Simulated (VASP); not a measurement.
Method: PBE GGA with D4 dispersion, VASP's PBE PAW potentials (set 64) (plane waves; VASP).

A VASP calculation is set up with these files.

POSCAR:
```
InSb
1
   -0.0000000000     3.2685318285     3.2685318285
    3.2685318285    -0.0000000000     3.2685318285
    3.2685318285     3.2685318285     0.0000000000
In Sb
1 1
Direct
  0.0000000000   0.0000000000   0.0000000000
  0.2500000000   0.2500000000   0.2500000000
```

**INCAR**
```
SYSTEM=InSb
PREC=Accurate; ENCUT=520; LREAL=.False.
LASPH=.True.; ICHARG=11
EDIFF=1E-7; NELM=100; ALGO=Normal
LMAXMIX=4
ISMEAR=0; SIGMA=0.05
GGA=PE; IVDW=13
LWAVE=.False.; LCHARG=.False.; LORBIT=11
```

KPOINTS:
```
k-points along high-symmetry lines
15
Line-mode
Reciprocal
  0.000000   0.000000   0.000000 ! GAMMA
 -0.500000  -0.500000   0.000000 ! X

 -0.500000  -0.500000   0.000000 ! X
 -0.375000  -0.375000   0.250000 ! U

 -0.375000  -0.000000   0.375000 ! K
  0.000000   0.000000   0.000000 ! GAMMA

  0.000000   0.000000   0.000000 ! GAMMA
  0.000000   0.000000   0.500000 ! L

  0.000000   0.000000   0.500000 ! L
 -0.500000  -0.250000   0.250000 ! W

 -0.500000  -0.250000   0.250000 ! W
 -0.500000  -0.500000   0.000000 ! X
```

POTCAR, in this order: In_d Sb (PBE.64 set). Program: vasp_std. Read from the step before: CHGCAR.

Output

### OSZICAR
```
       N       E                     dE             d eps       ncg     rms          rms(c)
DAV:   1     0.111947159701E+03    0.11195E+03   -0.81561E+03  2340   0.137E+03
DAV:   2     0.213544946029E+01   -0.10981E+03   -0.10703E+03  2455   0.310E+02
DAV:   3    -0.547081462717E+01   -0.76063E+01   -0.74091E+01  3060   0.875E+01
DAV:   4    -0.568240729212E+01   -0.21159E+00   -0.21041E+00  2868   0.169E+01
DAV:   5    -0.569226085475E+01   -0.98536E-02   -0.98526E-02  3442   0.302E+00
DAV:   6    -0.569244082532E+01   -0.17997E-03   -0.17997E-03  2928   0.389E-01
DAV:   7    -0.569244775871E+01   -0.69334E-05   -0.69329E-05  3470   0.728E-02
DAV:   8    -0.569244786678E+01   -0.10807E-06   -0.10833E-06  2930   0.931E-03
DAV:   9    -0.569244786895E+01   -0.21657E-08   -0.19738E-08  1940   0.168E-03
   1 F= -.63903776E+01 E0= -.63888460E+01  d E =-.306319E-02
```

### OUTCAR
```
 val. band max:        4.8257517170   @ k =   0.0000   0.0000   0.0000

 cond. band min:       5.0916379038   @ k =   0.0000   0.0000   0.0357



 k-point     1 :       0.0000    0.0000    0.0000
  band No.  band energies     occupation
      1      -9.7241      2.00000
      2      -9.7241      2.00000
      3      -9.7241      2.00000
      4      -9.6462      2.00000
      5      -9.6462      2.00000
      6      -5.7247      2.00000
      7       4.4837      2.00000
      8       4.8258      1.45152
      9       4.8258      1.45152
     10       4.8258      1.45152
     11       7.7894      0.00000
     12       7.7894      0.00000
     13       7.7894      0.00000

 k-point     2 :      -0.0357   -0.0357    0.0000
  band No.  band energies     occupation
      1      -9.7251      2.00000
      2      -9.7236      2.00000
      3      -9.7236      2.00000
      4      -9.6463      2.00000
      5      -9.6461      2.00000
      6      -5.7097      2.00000
      7       4.1132      2.00000
      8       4.7706      1.96918
      9       4.7706      1.96918
     10       5.1908      0.00000
     11       7.7315      0.00000
     12       7.8635      0.00000
     13       7.8635      0.00000

 k-point     3 :      -0.0714   -0.0714    0.0000
  band No.  band energies     occupation
      1      -9.7280      2.00000
      2      -9.7221      2.00000
      3      -9.7221      2.00000
      4      -9.6468      2.00000
      5      -9.6457      2.00000
      6      -5.6648      2.00000
      7       3.6136      2.00000
      8       4.6209      2.00000
      9       4.6209      2.00000
     10       5.6690      0.00000
     11       7.5820      0.00000
     12       8.0699      0.00000
     13       8.0699      0.00000

 k-point     4 :      -0.1071   -0.1071    0.0000
  band No.  band energies     occupation
      1      -9.7327      2.00000
      2      -9.7198      2.00000
      3      -9.7198      2.00000
      4      -9.6476      2.00000
...
```

The density is held fixed in this step, so its total energy and stress have no physical meaning. Unless said otherwise, spin-orbit coupling is left out, though it shifts the bands of the heavy elements here.

The compound is InSb in the zinc blende structure. It was relaxed first. The band edges printed at the top of the OUTCAR don't give a true gap: at Γ, bands 8 to 10 are degenerate and partly filled, while the 18 electrons fill only nine bands, so the gap is zero at this level. The single s-like band 7, which should be the conduction band edge, lies below them. Real InSb is a narrow-gap semiconductor.
